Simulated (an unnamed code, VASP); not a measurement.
# Cross-check of Ge (Ge(110)) between VASP and the unnamed code

Aim: how closely do two programs agree when they are given the same cell, functional and k mesh?

Main program and level: unnamed code; plane waves, with VASP 6.6.1 beside it; band structure at PBE.

### Step 1. The starting structure

The cell holds 18 atoms: 18 Ge. Its edges and angles: a = 4.257 Å, b = 6.021 Å, c = 32.113 Å, α = 90.0°, β = 90.0°, γ = 90.0°. It derives from Ge. As first built, before any earlier steps moved the atoms: 9 layers, strained by +4 % in the plane. Vacuum lies along c.

### Step 2. VASP: band structure, PBE

Levels along a path test the potential and the projectors away from the mesh points.

Lines of VASP's logs that name or quote its potential files are left out.

Input file INCAR:

```
SYSTEM = Ge
PREC = Normal
ENCUT = 320
EDIFF = 1E-06
NELM = 120
ISMEAR = 0
SIGMA = 0.03
LREAL = Auto
ALGO = Fast
GGA = PE
NBANDS = 54
LORBIT = 11
LWAVE = .FALSE.
LCHARG = .TRUE.
KPAR = 2
IDIPOL = 3
LDIPOL = .TRUE.
DIPOL = 0.5 0.5 0.5
LVHAR = .TRUE.
LVACPOTAV = .TRUE.
NEDOS = 1500
```

Input file POSCAR:

```
Ge
1.0
    4.2571635983      0.0000000000      0.0000000000
    0.0000000000      6.0205384980      0.0000000000
    0.0000000000      0.0000000000     32.1126452076
Ge
18
Direct
    0.7500000000      0.3953045226      0.7446951987
    0.2500000000      0.6046954774      0.7446951987
    0.2500000000      0.8846347056      0.6878452148
    0.7500000000      0.1153652944      0.6878452148
    0.7500000000      0.3805628615      0.6261999601
    0.2500000000      0.6194371385      0.6261999601
    0.2500000000      0.8777052195      0.5628771775
    0.7500000000      0.1222947805      0.5628771775
    0.7500000000      0.3796495513      0.5000000000
    0.2500000000      0.6203504487      0.5000000000
    0.2500000000      0.8777052195      0.4371228225
    0.7500000000      0.1222947805      0.4371228225
    0.7500000000      0.3805628615      0.3738000399
    0.2500000000      0.6194371385      0.3738000399
    0.2500000000      0.8846347056      0.3121547852
    0.7500000000      0.1153652944      0.3121547852
    0.7500000000      0.3953045226      0.2553048013
    0.2500000000      0.6046954774      0.2553048013
```

Input file KPOINTS:

```
Automatic mesh
0
Gamma
6 4 1
0 0 0
```

Input file KPOINTS_OPT:

```
Line mode
14
Line-mode
Reciprocal
  0.00000000   0.00000000   0.00000000 GAMMA
  0.50000000   0.00000000   0.00000000 X

  0.50000000   0.00000000   0.00000000 X
  0.50000000   0.50000000   0.00000000 S

  0.50000000   0.50000000   0.00000000 S
  0.00000000   0.50000000   0.00000000 Y

  0.00000000   0.50000000   0.00000000 Y
  0.00000000   0.00000000   0.00000000 GAMMA

  0.00000000   0.00000000   0.00000000 GAMMA
  0.50000000   0.50000000   0.00000000 S
```

PAW data sets: Ge (PBE family, release 64).

Launch:

```
> mpirun -np 4 vasp_std
```

Numbers of over 12 decimals in the logs are rounded to 6 here.

What it wrote:

```text
[banner, memory and clock lines left out]
running    4 mpi-ranks, on    1 nodes
 distrk:  each k-point on    2 cores,    2 groups
 distr:  one band on    1 cores,    2 groups

 POSCAR found type information on POSCAR Ge
 POSCAR found :  1 types and      18 ions
 LDA part: xc-table for (Slater+PW92), standard interpolation
 POSCAR, INCAR and KPOINTS ok, starting setup
 FFT: planning ... GRIDC
 FFT: planning ... GRID_SOFT
 FFT: planning ... GRID
 WAVECAR not read
 entering main loop
       N       E                     dE             d eps       ncg     rms          rms(c)
DAV:   1     0.279205931975E+03    0.27921E+03   -0.17883E+04  1296   0.675E+02
DAV:   2    -0.445008575933E+02   -0.32371E+03   -0.31230E+03  1780   0.143E+02
DAV:   3    -0.764860470338E+02   -0.31985E+02   -0.31431E+02  1584   0.472E+01
DAV:   4    -0.774465552435E+02   -0.96051E+00   -0.95577E+00  1738   0.884E+00
DAV:   5    -0.774712700580E+02   -0.24715E-01   -0.24695E-01  1754   0.132E+00    0.751E+00
RMM:   6    -0.770461450451E+02    0.42513E+00   -0.25985E-01  1376   0.127E+00    0.457E+00
RMM:   7    -0.768627781392E+02    0.18337E+00   -0.60914E-01  1477   0.205E+00    0.517E-01
RMM:   8    -0.768401712960E+02    0.22607E-01   -0.65448E-02  1560   0.735E-01    0.325E-01
RMM:   9    -0.768444430281E+02   -0.42717E-02   -0.17950E-02  1453   0.414E-01    0.821E-02
RMM:  10    -0.768452941311E+02   -0.85110E-03   -0.46945E-03  1687   0.178E-01    0.557E-02
RMM:  11    -0.768457580688E+02   -0.46394E-03   -0.14333E-03  1540   0.101E-01    0.202E-02
RMM:  12    -0.768459257841E+02   -0.16772E-03   -0.38059E-04  1693   0.479E-02    0.136E-02
RMM:  13    -0.768462158137E+02   -0.29003E-03   -0.13682E-04  1574   0.275E-02    0.805E-03
RMM:  14    -0.768463347687E+02   -0.11895E-03   -0.57763E-05  1604   0.158E-02    0.479E-03
RMM:  15    -0.768464137587E+02   -0.78990E-04   -0.29052E-05  1530   0.118E-02    0.292E-03
RMM:  16    -0.768464266256E+02   -0.12867E-04   -0.65017E-06  1314   0.540E-03    0.112E-03
RMM:  17    -0.768464462735E+02   -0.19648E-04   -0.49282E-06  1206   0.351E-03    0.916E-04
RMM:  18    -0.768464658283E+02   -0.19555E-04   -0.95496E-07  1025   0.190E-03    0.470E-04
RMM:  19    -0.768464797208E+02   -0.13892E-04   -0.62049E-07   858   0.130E-03    0.433E-04
RMM:  20    -0.768464876321E+02   -0.79113E-05   -0.23286E-07   591   0.908E-04    0.134E-04
RMM:  21    -0.768464893721E+02   -0.17400E-05   -0.86155E-08   506   0.804E-04    0.697E-05
RMM:  22    -0.768464897801E+02   -0.40797E-06   -0.26903E-08   400   0.708E-04
|                                                                             |
|           W    W    AA    RRRRR   N    N  II  N    N   GGGG   !!!           |
|           W    W   A  A   R    R  NN   N  II  NN   N  G    G  !!!           |
|           W    W  A    A  R    R  N N  N  II  N N  N  G       !!!           |
|           W WW W  AAAAAA  RRRRR   N  N N  II  N  N N  G  GGG   !            |
|           WW  WW  A    A  R   R   N   NN  II  N   NN  G    G                |
|           W    W  A    A  R    R  N    N  II  N    N   GGGG   !!!           |
|                                                                             |
|     Did not find any points to average over, which means that no vacuum     |
|     field-free region was found. Please increase the size of  your cell     |
|     in the dimension of the dipole correction to obtain accurate            |
|     workfunction values.                                                    |
|                                                                             |

   1 F= -.76846490E+02 E0= -.76845027E+02  d E =-.292469E-02
 Start KPOINTS_OPT (optional k-point list driver)
k-point batch [1-12\70]
       N       E                     dE             ncg
DAV:   1    -0.618908088411E+03   -0.71968E+04     1296
DAV:   2    -0.444888833041E+04   -0.38300E+04     1706
DAV:   3    -0.484796530200E+04   -0.39908E+03     1576
DAV:   4    -0.486124800006E+04   -0.13283E+02     1768
DAV:   5    -0.486153907869E+04   -0.29108E+00     1656
DAV:   6    -0.486155102010E+04   -0.11941E-01     1792
DAV:   7    -0.486155140577E+04   -0.38567E-03     1688
DAV:   8    -0.486155142318E+04   -0.17409E-04     1688
DAV:   9    -0.486155142388E+04   -0.70521E-06     1176
[...]
k-point batch [61-70\70]
       N       E                     dE             ncg
DAV:   1    -0.397474565629E+03   -0.11874E+05     1080
DAV:   2    -0.356051491096E+04   -0.31630E+04     1492
DAV:   3    -0.386569579576E+04   -0.30518E+03     1304
DAV:   4    -0.387477869216E+04   -0.90829E+01     1464
DAV:   5    -0.387499166218E+04   -0.21297E+00     1416
DAV:   6    -0.387499908399E+04   -0.74218E-02     1448
DAV:   7    -0.387499943742E+04   -0.35343E-03     1432
DAV:   8    -0.387499945739E+04   -0.19973E-04     1400
DAV:   9    -0.387499945827E+04   -0.87751E-06     1024
```

Parts of OUTCAR (step 2):

```text
ion  position               nearest neighbor table
   1  0.750  0.395  0.745-   2 2.47   2 2.47   4 2.48
   2  0.250  0.605  0.745-   1 2.47   1 2.47   3 2.48
   3  0.250  0.885  0.688-   2 2.48   4 2.54   4 2.54   6 2.54
   4  0.750  0.115  0.688-   1 2.48   3 2.54   3 2.54   5 2.54
   5  0.750  0.381  0.626-   4 2.54   8 2.56   6 2.57   6 2.57
   6  0.250  0.619  0.626-   3 2.54   7 2.56   5 2.57   5 2.57
   7  0.250  0.878  0.563-  10 2.55   6 2.56   8 2.59   8 2.59
   8  0.750  0.122  0.563-   9 2.55   5 2.56   7 2.59   7 2.59
   9  0.750  0.380  0.500-   8 2.55  12 2.55  10 2.58  10 2.58
  10  0.250  0.620  0.500-   7 2.55  11 2.55   9 2.58   9 2.58
  11  0.250  0.878  0.437-  10 2.55  14 2.56  12 2.59  12 2.59
  12  0.750  0.122  0.437-   9 2.55  13 2.56  11 2.59  11 2.59
  13  0.750  0.381  0.374-  16 2.54  12 2.56  14 2.57  14 2.57
  14  0.250  0.619  0.374-  15 2.54  11 2.56  13 2.57  13 2.57
  15  0.250  0.885  0.312-  18 2.48  16 2.54  16 2.54  14 2.54
  16  0.750  0.115  0.312-  17 2.48  15 2.54  15 2.54  13 2.54
  17  0.750  0.395  0.255-  18 2.47  18 2.47  16 2.48
  18  0.250  0.605  0.255-  17 2.47  17 2.47  15 2.48

  LATTYP: Found a simple orthorhombic cell.
 ALAT       =     4.2571635983
 B/A-ratio  =     1.4142135624
 C/A-ratio  =     7.5432020560

 Subroutine GETGRP returns: Found  8 space group operations
 (whereof  4 operations were pure point group operations)

The static configuration has the point symmetry C_2h.
 The point group associated with its full space group is D_2h.

 Found     12 irreducible k-points:

   k-points           NKPTS =     12   k-points in BZ     NKDIM =     12   number of bands    NBANDS=     54

   dimension x,y,z NGX =    20 NGY =   28 NGZ =  144
   dimension x,y,z NGXF=    40 NGYF=   56 NGZF=  288

   ENCUT  =  320.0 eV  23.52 Ry    4.85 a.u.   6.21  8.78 46.84*2*pi/ulx,y,z

   NELECT =      72.0000    total number of electrons

 k-points in reciprocal lattice and weights: Automatic mesh
   0.00000000  0.00000000  0.00000000       0.042
   0.16666667  0.00000000  0.00000000       0.083
   0.33333333  0.00000000  0.00000000       0.083
   0.50000000  0.00000000  0.00000000       0.042
   0.00000000  0.25000000  0.00000000       0.083
   0.16666667  0.25000000  0.00000000       0.167
   0.33333333  0.25000000  0.00000000       0.167
   0.50000000  0.25000000  0.00000000       0.083
   0.00000000  0.50000000  0.00000000       0.042
   0.16666667  0.50000000  0.00000000       0.083
   0.33333333  0.50000000  0.00000000       0.083
   0.50000000  0.50000000  0.00000000       0.042

 dipolmoment           0.000000      0.000000      0.000000 electrons x Angstroem

 average (electrostatic) potential at core
       1 -37.0624       2 -37.0624       3 -37.2299       4 -37.2299       5 -37.2450
       6 -37.2450       7 -37.2299       8 -37.2299       9 -37.2332      10 -37.2332
      11 -37.2299      12 -37.2299      13 -37.2450      14 -37.2450      15 -37.2299
      16 -37.2299      17 -37.0624      18 -37.0624

 E-fermi :  -0.4791

 k-point     1 :       0.0000    0.0000    0.0000
  band No.  band energies     occupation
    ...
     31      -1.5144      2.00000
     32      -1.2789      2.00000
     33      -1.1912      2.00000
     34      -0.9372      2.00000
     35      -0.7300      2.00000
     36      -0.3489      0.00000
     37      -0.3035      0.00000
     38       0.0216      0.00000
     39       0.0639      0.00000
     40       0.1479      0.00000
    ...

 k-point     2 :       0.1667    0.0000    0.0000
  band No.  band energies     occupation
    ...
     32      -1.9224      2.00000
     33      -1.6258      2.00000
     34      -1.3744      2.00000
     35      -0.7710      2.00000
     36      -0.7169      2.00000
     37      -0.1061      0.00000
     38       0.5750      0.00000
     39       1.0574      0.00000
     40       1.2492      0.00000
     41       1.4545      0.00000
    ...

 k-point     3 :       0.3333    0.0000    0.0000
  band No.  band energies     occupation
    ...
     32      -2.4189      2.00000
     33      -2.3218      2.00000
     34      -1.6032      2.00000
     35      -1.0378      2.00000
     36      -0.9063      2.00000
     37      -0.1080      0.00000
     38       0.2317      0.00000
     39       0.4145      0.00000
     40       0.6448      0.00000
     41       1.0976      0.00000
    ...

  Total      -11.0284700     -5.4830058     -1.0447105      0.0000000      0.0000000      0.0000000
  in kB      -21.4681238    -10.6732708     -2.0336433      0.0000000      0.0000000      0.0000000
  external PRESSURE =     -11.3916793 kB  Pullay stress =       0.0000000 kB

  energy-cutoff  :      320.00
  volume of cell :      823.06
      direct lattice vectors                 reciprocal lattice vectors
     4.257163598  0.000000000  0.000000000     0.234898184  0.000000000  0.000000000
     0.000000000  6.020538498  0.000000000     0.000000000  0.166098099  0.000000000
     0.000000000  0.000000000 32.112645208     0.000000000  0.000000000  0.031140381

 POSITION                                       TOTAL-FORCE (eV/Angst)
 -----------------------------------------------------------------------------------
      3.19287      2.37995     23.91413         0.000000     -0.004915     -0.006822
      1.06429      3.64059     23.91413         0.000000      0.004915     -0.006822
      1.06429      5.32598     22.08853        -0.000000      0.010981      0.002028
      3.19287      0.69456     22.08853        -0.000000     -0.010981      0.002028
      3.19287      2.29119     20.10894         0.000000     -0.016873     -0.012931
      1.06429      3.72935     20.10894        -0.000000      0.016873     -0.012931
      1.06429      5.28426     18.07548         0.000000      0.028703     -0.000223
      3.19287      0.73628     18.07548        -0.000000     -0.028703     -0.000223
      3.19287      2.28569     16.05632         0.000000     -0.030005      0.000000
      1.06429      3.73484     16.05632         0.000000      0.030005      0.000000
      1.06429      5.28426     14.03717         0.000000      0.028703      0.000223
      3.19287      0.73628     14.03717        -0.000000     -0.028703      0.000223
      3.19287      2.29119     12.00371         0.000000     -0.016873      0.012931
      1.06429      3.72935     12.00371         0.000000      0.016873      0.012931
      1.06429      5.32598     10.02412        -0.000000      0.010981     -0.002028
      3.19287      0.69456     10.02412         0.000000     -0.010981     -0.002028
      3.19287      2.37995      8.19851        -0.000000     -0.004915      0.006822
      1.06429      3.64059      8.19851         0.000000      0.004915      0.006822
 -----------------------------------------------------------------------------------
    total drift:                                0.000000     -0.000000      0.000000

  FREE ENERGIE OF THE ION-ELECTRON SYSTEM (eV)
  ---------------------------------------------------
  free  energy   TOTEN  =       -76.8464897801 eV

  energy  without entropy=      -76.8435650947  energy(sigma->0) =      -76.84502744

 vacuum level on the upper side and lower side of the slab         4.108         4.108

 total charge
# of ion       s       p       d       tot
------------------------------------------
    1        1.183   1.091   0.041   2.314
    2        1.183   1.091   0.041   2.314
    3        1.165   1.128   0.052   2.346
    4        1.165   1.128   0.052   2.346
    5        1.163   1.113   0.046   2.322
    6        1.163   1.113   0.046   2.322
    7        1.156   1.116   0.045   2.317
    8        1.156   1.116   0.045   2.317
    9        1.153   1.125   0.046   2.324
   10        1.153   1.125   0.046   2.324
   11        1.156   1.116   0.045   2.317
   12        1.156   1.116   0.045   2.317
   13        1.163   1.113   0.046   2.322
   14        1.163   1.113   0.046   2.322
   15        1.165   1.128   0.052   2.346
   16        1.165   1.128   0.052   2.346
   17        1.183   1.091   0.041   2.314
   18        1.183   1.091   0.041   2.314
--------------------------------------------------
tot         20.973  20.042   0.826  41.842

[... 3 further parts left out ...]
```

The data set Ge keeps the semicore shell frozen, which is cheaper and a little less accurate.

[end of part 1 of 2]

[Lines on the potential files, build, host, timing and source positions are cut from VASP's logs without a mark.]

[Logs are printed without paths, hosts, clocks, repeated set-up lines and the standing remarks that a program may print on its own settings, such as how far it seeks lower states.]

[Hosts, paths, dates, database ids (printed as entryN), source tags and the programs' standing remarks are cut or masked in the printed files.]
